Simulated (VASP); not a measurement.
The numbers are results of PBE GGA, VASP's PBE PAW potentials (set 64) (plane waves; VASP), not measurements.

VASP ran on this input.

POSCAR:
```
TiS2
1
    1.7391000000    -3.0122100000     0.0000000000
    1.7391000000     3.0122100000     0.0000000000
    0.0000000000     0.0000000000     5.8140000000
Ti S
1 2
Direct
  0.0000000000   0.0000000000   0.0000000000
  0.3333330000   0.6666670000   0.2500000000
  0.6666670000   0.3333330000   0.7500000000
```

INCAR:
```
ALGO = Normal   # blocked Davidson
ENCUT = 400   # plane-wave cut-off (eV)
SYSTEM = TiS2
NELM = 100   # most electronic steps
ISMEAR = -1
LASPH = T   # aspherical one-centre terms
SIGMA = 0.1
PREC = Accurate
ISIF = 2   # forces and stress, cell fixed
LCHARG = F
LWAVE = F
LREAL = F
LMAXMIX = 4   # l cut-off of mixed one-centre charges
EDIFF = 1E-6   # SCF stop (eV)
GGA = PE   # PBE
```

KPOINTS:
```
Automatic mesh
0
Gamma
9 9 5
0 0 0
```

POTCAR, in this order: Ti_sv S (PBE.64 set). Program: vasp_std.

The resulting files:

### OSZICAR
```
       N       E                     dE             d eps       ncg     rms          rms(c)
DAV:   1     0.182798119589E+03    0.18280E+03   -0.10406E+04  1600   0.124E+03
DAV:   2    -0.549009027255E+01   -0.18829E+03   -0.18592E+03  1784   0.340E+02
DAV:   3    -0.236161543124E+02   -0.18126E+02   -0.17948E+02  2528   0.100E+02
DAV:   4    -0.240339913775E+02   -0.41784E+00   -0.41767E+00  2112   0.157E+01
DAV:   5    -0.240513042096E+02   -0.17313E-01   -0.17312E-01  2544   0.269E+00    0.140E+01
DAV:   6    -0.213296429761E+02    0.27217E+01   -0.49126E+01  2312   0.527E+01    0.128E+01
DAV:   7    -0.203086596310E+02    0.10210E+01   -0.30281E+01  2304   0.371E+01    0.598E+00
DAV:   8    -0.199532801600E+02    0.35538E+00   -0.53145E+00  2064   0.174E+01    0.312E+00
DAV:   9    -0.198878594083E+02    0.65421E-01   -0.38752E-01  2048   0.492E+00    0.953E-01
DAV:  10    -0.198826605888E+02    0.51988E-02   -0.88682E-02  2200   0.220E+00    0.451E-01
DAV:  11    -0.198870409136E+02   -0.43803E-02   -0.56723E-02  2272   0.159E+00    0.507E-01
DAV:  12    -0.198825087848E+02    0.45321E-02   -0.28707E-02  2288   0.114E+00    0.556E-02
DAV:  13    -0.198825963935E+02   -0.87609E-04   -0.36557E-04  1808   0.163E-01    0.526E-02
DAV:  14    -0.198825516396E+02    0.44754E-04   -0.23390E-04  2512   0.105E-01    0.119E-02
DAV:  15    -0.198825522940E+02   -0.65433E-06   -0.62882E-06  1704   0.196E-02
   1 F= -.19882552E+02 E0= -.19873186E+02  d E =-.187319E-01
```

File OUTCAR:
```
------------------------ aborting loop because EDIFF is reached ----------------------------------------
  FORCE on cell =-STRESS in cart. coord.  units (eV):
  Direction    XX          YY          ZZ          XY          YZ          ZX
  --------------------------------------------------------------------------------------
  Total       -1.9820391     -1.9820396     -1.5764841     -0.0000000      0.0000000      0.0000000
  in kB      -52.1324297    -52.1324450    -41.4653530     -0.0000000      0.0000000      0.0000000
  external PRESSURE =     -48.5767425 kB  Pullay stress =       0.0000000 kB
  volume of cell :       60.91
      direct lattice vectors                 reciprocal lattice vectors
     1.739100000 -3.012210000  0.000000000     0.287505031 -0.165991083  0.000000000
     1.739100000  3.012210000  0.000000000     0.287505031  0.165991083  0.000000000
     0.000000000  0.000000000  5.814000000     0.000000000  0.000000000  0.171998624
  FREE ENERGIE OF THE ION-ELECTRON SYSTEM (eV)
  ---------------------------------------------------
  free  energy   TOTEN  =       -19.8825522940 eV

  energy  without entropy=      -19.8638204297  energy(sigma->0) =      -19.87318636
```
(Selected blocks of OUTCAR.)

The compound is TiS2 in the 1T layered structure. The cell was not relaxed at this level. The run is one of a series of settings (ISMEAR = -1 against the base run), some of them coarse on purpose.
